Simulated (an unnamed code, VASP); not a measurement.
# Two plane-wave programs on TeMoS

```
CELL_PARAMETERS angstrom
3.32720 0.00000 0.00000
-1.66360 2.88144 0.00000
0.00000 0.00000 24.27922
ATOMIC_POSITIONS crystal
Mo 0.00000 0.00000 0.26404
S 0.33333 0.66667 0.32495
Te 0.33333 0.66667 0.18534
```

Alike in both runs: task single point; functional PBE; dispersion D3(BJ); k mesh 9 × 9 × 1; occupations gaussian, width 0.05 eV; no spin polarisation.

```csv
,VASP,unnamed code
version,VASP 6.6.1,unnamed code
potentials or method,"VASP PAW PBE potentials, release 64 (Mo_sv, S, Te)","scalar-relativistic, plane waves, PAW"
plane-wave cutoff (eV),520,420
valence electrons in the cell,26,36
```

```csv
,VASP,unnamed code,unnamed code less VASP
gap on the k mesh at the Fermi level (eV),1.20,1.19,-0.010
least direct gap on the mesh (eV),1.51,1.51,-0.001
rms of the force components (eV/Å),0.007,0.000,-0.0071
```

Atom by atom the forces differ by 0.007 eV/Å (rms over components). The two sets of potentials don't hold the same shells in valence.

Caveats: spin-orbit coupling is left out, which moves the levels of the heavy elements.
